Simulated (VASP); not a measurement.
A convergence study with VASP on PbS (space group no. 225 when undisturbed): one setting is varied, all else stays as given below, so the limit is that of these other settings. One atom is moved off its site, so that forces are finite.

```yaml
crystal:
  lattice:
    - [0.00000, 2.95515, 2.95515]
    - [2.95515, 0.00000, 2.95515]
    - [2.95515, 2.95515, 0.00000]
  atoms:
    - { symbol: Pb, position: [0.00846, 0.00846, 0.99154] }
    - { symbol: S, position: [0.50000, 0.50000, 0.50000] }
```

Computed with PBEsol GGA, VASP's PBE PAW potentials (set 64) (plane waves; VASP). The tightest run used: 720 eV cut-off, 7×7×7 Γ-centred mesh, Fermi-Dirac smearing of 0.020 eV, potentials Pb_d S.

Unless said otherwise, spin-orbit coupling is left out, though it shifts the bands of the heavy elements here. Gaps are read on the run's mesh, which leaves out the L point, where PbS has its band edges, so they come out too wide.

### Question
The settings run are ENCUT = 105; ENCUT = 120; ENCUT = 135; ENCUT = 150; ENCUT = 165; ENCUT = 180; ENCUT = 210; ENCUT = 240; ENCUT = 270; ENCUT = 330; ENCUT = 360; ENCUT = 405; ENCUT = 450; ENCUT = 525; ENCUT = 600; ENCUT = 720. From which on does the stress (every component) stay within 0.2 GPa of the tightest run?

### Answer
From ENCUT = 405 on: it is off by 0.03 there and by no more than 0.2 in any finer run, while ENCUT = 360 is off by 0.24.
```json
[
 {"setting": "ENCUT = 105", "E (eV/atom)": "43.2453", "pressure (GPa)": "-1430.11", "gap on the mesh (eV)": "0.853", "plane waves": "137", "difference judged (GPa)": "1429.88"},
 {"setting": "ENCUT = 120", "E (eV/atom)": "14.3178", "pressure (GPa)": "-770.29", "gap on the mesh (eV)": "0.950", "plane waves": "169", "difference judged (GPa)": "770.05"},
 {"setting": "ENCUT = 135", "E (eV/atom)": "2.8226", "pressure (GPa)": "-401.42", "gap on the mesh (eV)": "0.955", "plane waves": "193", "difference judged (GPa)": "401.17"},
 {"setting": "ENCUT = 150", "E (eV/atom)": "-2.0016", "pressure (GPa)": "-194.27", "gap on the mesh (eV)": "0.929", "plane waves": "222", "difference judged (GPa)": "194.02"},
 {"setting": "ENCUT = 165", "E (eV/atom)": "-3.7564", "pressure (GPa)": "-95.73", "gap on the mesh (eV)": "0.917", "plane waves": "262", "difference judged (GPa)": "95.48"},
 {"setting": "ENCUT = 180", "E (eV/atom)": "-4.4010", "pressure (GPa)": "-46.78", "gap on the mesh (eV)": "0.897", "plane waves": "295", "difference judged (GPa)": "46.54"},
 {"setting": "ENCUT = 210", "E (eV/atom)": "-4.7080", "pressure (GPa)": "-9.23", "gap on the mesh (eV)": "0.900", "plane waves": "363", "difference judged (GPa)": "8.97"},
 {"setting": "ENCUT = 240", "E (eV/atom)": "-4.7243", "pressure (GPa)": "-1.67", "gap on the mesh (eV)": "0.898", "plane waves": "452", "difference judged (GPa)": "1.41"},
 {"setting": "ENCUT = 270", "E (eV/atom)": "-4.7273", "pressure (GPa)": "-0.70", "gap on the mesh (eV)": "0.898", "plane waves": "531", "difference judged (GPa)": "0.45"},
 {"setting": "ENCUT = 330", "E (eV/atom)": "-4.7291", "pressure (GPa)": "-0.70", "gap on the mesh (eV)": "0.899", "plane waves": "725", "difference judged (GPa)": "0.44"},
 {"setting": "ENCUT = 360", "E (eV/atom)": "-4.7291", "pressure (GPa)": "-0.50", "gap on the mesh (eV)": "0.898", "plane waves": "821", "difference judged (GPa)": "0.24"},
 {"setting": "ENCUT = 405", "E (eV/atom)": "-4.7295", "pressure (GPa)": "-0.29", "gap on the mesh (eV)": "0.898", "plane waves": "966", "difference judged (GPa)": "0.03"},
 {"setting": "ENCUT = 450", "E (eV/atom)": "-4.7295", "pressure (GPa)": "-0.27", "gap on the mesh (eV)": "0.898", "plane waves": "1139", "difference judged (GPa)": "0.02"},
 {"setting": "ENCUT = 525", "E (eV/atom)": "-4.7296", "pressure (GPa)": "-0.31", "gap on the mesh (eV)": "0.898", "plane waves": "1420", "difference judged (GPa)": "0.06"},
 {"setting": "ENCUT = 600", "E (eV/atom)": "-4.7298", "pressure (GPa)": "-0.26", "gap on the mesh (eV)": "0.899", "plane waves": "1759", "difference judged (GPa)": "0.00"},
 {"setting": "ENCUT = 720", "E (eV/atom)": "-4.7298", "pressure (GPa)": "-0.25", "gap on the mesh (eV)": "0.898", "plane waves": "2281", "difference judged (GPa)": "0.00"}
]
```

Left out are rungs that failed or repeat a setting and relaxations that didn't move; long series are thinned to 24 rows.

The structure is a typed PbS crystal (space group no. 225). The cell was not relaxed at this level, it is distorted from the ideal structure.
